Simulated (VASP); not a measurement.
**InAs (relaxed from the layer:h-BN structure): computed properties**

These are r2SCAN meta-GGA, VASP's PBE PAW potentials (set 64) (plane waves; VASP 6.6.1) values and carry that method's errors.

| Property | Value |
|---|---|
| space group | P-6m2 (187) |
| cell | a = b = 4.368 Å, c = 14.991 Å, α = β = 90.00°, γ = 120.00° |
| band gap (over mesh and band path) | 0.04 eV |
| smallest direct gap (over mesh and band path) | 0.71 eV |
| band-edge character | indirect, K to Γ |

```xyz
2
Lattice="4.3682 0.0000 0.0000 -2.1841 3.7830 0.0000 0.0000 0.0000 14.9914" Properties=species:S:1:pos:R:3 pbc="T T T"
In     2.1841     1.2610     7.4957
As     0.0000     2.5220     7.4957
```

The cell holds vacuum, so volume and density refer to the whole cell. The cell holds a wide vacuum, so values per volume refer to the whole cell. Unless said otherwise, spin-orbit coupling is left out, though it shifts the bands of the heavy elements here.

This is a hypothetical flat single layer of InAs, not the bulk zincblende crystal. Symmetry kept it flat in the relaxation, and buckling, which could lower the energy and change the gap, was not tried. The length c is only the repeat distance across the vacuum, not a property of the sheet.
